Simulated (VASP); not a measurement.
These are LDA (Ceperley-Alder, Perdew-Zunger), VASP's LDA PAW potentials (set 64) (plane waves; VASP) values and carry that method's errors.

VASP input:

### INCAR
```
# general
SYSTEM   =  ZnO
PREC     =  Accurate
ENCUT    =  620
LREAL    =  .False.   # projection in real space or not
LASPH    =  .True.   # aspherical one-centre terms

# electronic loop
EDIFF    =  1E-6   # SCF stop (eV)
NELM     =  100   # most electronic steps
ALGO     =  Normal
LMAXMIX  =  4   # l cut-off of mixed one-centre charges

# smearing
ISMEAR   =  0   # Gaussian
SIGMA    =  0.05   # width (eV)

# ions
IBRION   =  2   # conjugate gradients
NSW      =  40
ISIF     =  4   # ions and shape, fixed volume
EDIFFG   =  -0.005

# output
LWAVE    =  .False.
LCHARG   =  .False.
```

KPOINTS:
```
Regular mesh
0
G
  9 9 5
0 0 0
```

POSCAR:
```
ZnO
1
    1.6138667867    -2.7952996914     0.0000000000
    1.6138667867     2.7952996914     0.0000000000
    0.0000000000     0.0000000000     5.2166377370
Zn O
2 2
Direct
  0.6666670000   0.3333330000   0.5018010639
  0.3333330000   0.6666670000   0.0018010639
  0.6666670000   0.3333330000   0.8801989361
  0.3333330000   0.6666670000   0.3801989361
```

POTCAR, in this order: Zn O (LDA.64 set). Program: vasp_std.

Output of the run:

File OSZICAR:
```
       N       E                     dE             d eps       ncg     rms          rms(c)
DAV:   1     0.310325313468E+03    0.31033E+03   -0.20962E+04  1584   0.271E+03
DAV:   2     0.101927063356E+02   -0.30013E+03   -0.28904E+03  1674   0.483E+02
DAV:   3    -0.234507815986E+02   -0.33643E+02   -0.33394E+02  1848   0.167E+02
DAV:   4    -0.241961297864E+02   -0.74535E+00   -0.74380E+00  1776   0.261E+01
DAV:   5    -0.242022282314E+02   -0.60984E-02   -0.60982E-02  1824   0.231E+00    0.151E+01
DAV:   6    -0.210925446856E+02    0.31097E+01   -0.11114E+01  2758   0.728E+01    0.962E+00
DAV:   7    -0.212075467282E+02   -0.11500E+00   -0.24118E+00  1708   0.192E+01    0.565E+00
DAV:   8    -0.212075364280E+02    0.10300E-04   -0.87109E-01  2122   0.882E+00    0.182E+00
DAV:   9    -0.211431289488E+02    0.64407E-01   -0.18917E-01  2500   0.830E+00    0.355E-01
DAV:  10    -0.211460718285E+02   -0.29429E-02   -0.51175E-02  1602   0.171E+00    0.111E-01
DAV:  11    -0.211459477358E+02    0.12409E-03   -0.10886E-03  2028   0.319E-01    0.326E-02
DAV:  12    -0.211459511964E+02   -0.34606E-05   -0.55390E-05  1808   0.716E-02    0.117E-02
DAV:  13    -0.211459523098E+02   -0.11135E-05   -0.20387E-06  1468   0.238E-02    0.103E-02
DAV:  14    -0.211459504898E+02    0.18200E-05   -0.30721E-06  1614   0.334E-02    0.371E-03
DAV:  15    -0.211459504313E+02    0.58573E-07   -0.13883E-06   852   0.120E-02
   1 F= -.21145950E+02 E0= -.21145950E+02  d E =-.211460E+02
       N       E                     dE             d eps       ncg     rms          rms(c)
DAV:   1    -0.211459670532E+02   -0.16563E-04   -0.24519E-03  1584   0.411E-01    0.313E-02
DAV:   2    -0.211459627414E+02    0.43118E-05   -0.10478E-04  1890   0.130E-01    0.183E-02
DAV:   3    -0.211459551884E+02    0.75530E-05   -0.66814E-06  1896   0.470E-02    0.347E-03
DAV:   4    -0.211459552134E+02   -0.25027E-07   -0.27709E-06  1350   0.157E-02
   2 F= -.21145955E+02 E0= -.21145955E+02  d E =-.478213E-05
```

**OUTCAR**
```
------------------------ aborting loop because EDIFF is reached ----------------------------------------
  FORCE on cell =-STRESS in cart. coord.  units (eV):
  Direction    XX          YY          ZZ          XY          YZ          ZX
  --------------------------------------------------------------------------------------
  Total       -1.3905614     -1.3905619     -1.4013856      0.0000000      0.0000000      0.0000000
  in kB      -47.3351800    -47.3351937    -47.7036374      0.0000000      0.0000000      0.0000000
  external PRESSURE =     -47.4580037 kB  Pullay stress =       0.0000000 kB
  volume of cell :       47.07
      direct lattice vectors                 reciprocal lattice vectors
     1.613689650 -2.794992867  0.000000000     0.309848923 -0.178891333  0.000000000
     1.613689650  2.794992867 -0.000000000     0.309848923  0.178891333  0.000000000
     0.000000000  0.000000000  5.217783101     0.000000000  0.000000000  0.191652275
  FREE ENERGIE OF THE ION-ELECTRON SYSTEM (eV)
  ---------------------------------------------------
  free  energy   TOTEN  =       -21.1459552134 eV

  energy  without entropy=      -21.1459552134  energy(sigma->0) =      -21.14595521

 reached required accuracy - stopping structural energy minimisation
```
(Selected blocks of OUTCAR.)

### CONTCAR
```
ZnO
   1.00000000000000
     1.6136896497971989   -2.7949928670457820    0.0000000000000000
     1.6136896497971989    2.7949928670457820   -0.0000000000000000
     0.0000000000000000    0.0000000000000000    5.2177831011621087
  Zn              O
     2     2
Direct
     0.6666669999999968    0.3333330000000032    0.5017486512027937
     0.3333330000000032    0.6666669999999968    0.0017486512027937
     0.6666669999999968    0.3333330000000032    0.8802513487972042
     0.3333330000000032    0.6666669999999968    0.3802513487972042
```

The compound is ZnO in the wurtzite structure. This cell is one point of a volume scan, at 1.03 of the reference volume. Symmetry was kept, so distortions that lower it aren't found.
